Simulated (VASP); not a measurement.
A convergence study with VASP on MgSe (space group P6_3mc): one setting is varied, all else stays as given below, so the limit is that of these other settings.

```
MgSe
1.0
    4.22147     0.00000     0.00000
   -2.11074     3.65590     0.00000
    0.00000     0.00000     6.81672
Mg Se
2 2
Cartesian
  2.11074   1.21863   3.39684
  0.00000   2.43727   6.80520
  2.11074   1.21863   5.97615
  0.00000   2.43727   2.56779
```

Computed with PBE GGA, VASP's PBE PAW potentials (set 64) (plane waves; VASP). The tightest run used: 550 eV cut-off, 15×15×9 Γ-centred mesh, Gaussian smearing of 0.050 eV, potentials Mg Se.

Question: The settings run are 1×1×1 mesh; 2×2×1 mesh; 3×3×2 mesh; 4×4×2 mesh; 5×5×3 mesh; 6×6×3 mesh; 7×7×4 mesh; 8×8×5 mesh; 9×9×5 mesh; 10×10×6 mesh; 11×11×6 mesh; 12×12×7 mesh; 13×13×7 mesh; 14×14×8 mesh; 15×15×9 mesh. From which on does the energy per atom stay within 0.01 eV/atom of the tightest run?

Answer: From 4×4×2 mesh on: it is off by 0.0055 there and by no more than 0.01 in any finer run, while 3×3×2 mesh is off by 0.0294.
```tsv
setting	E (eV/atom)	pressure (GPa)	largest force (eV/Å)	irreducible k-points	difference judged (eV/atom)
1×1×1 mesh	-1.6341	12.52	0.052	1	2.1290
2×2×1 mesh	-3.5916	2.06	0.031	2	0.1716
3×3×2 mesh	-3.7338	1.32	0.017	6	0.0294
4×4×2 mesh	-3.7576	1.12	0.011	8	0.0055
5×5×3 mesh	-3.7619	1.09	0.010	10	0.0013
6×6×3 mesh	-3.7627	1.08	0.010	14	0.0004
7×7×4 mesh	-3.7631	1.07	0.010	24	0.0001
8×8×5 mesh	-3.7631	1.07	0.010	30	0.0000
9×9×5 mesh	-3.7631	1.07	0.010	36	0.0000
10×10×6 mesh	-3.7631	1.07	0.010	56	0.0000
11×11×6 mesh	-3.7631	1.07	0.010	64	0.0000
12×12×7 mesh	-3.7631	1.07	0.010	76	0.0000
13×13×7 mesh	-3.7631	1.07	0.010	84	0.0000
14×14×8 mesh	-3.7631	1.07	0.010	120	0.0000
15×15×9 mesh	-3.7631	1.07	0.010	135	0.0000
```

Left out are rungs that failed or repeat a setting and relaxations that didn't move; long series are thinned to 24 rows.

The structure comes from a computed database's MgSe entry (P6_3mc); how it stands against other phases isn't given here. The cell was not relaxed at this level, forces remain on its atoms.
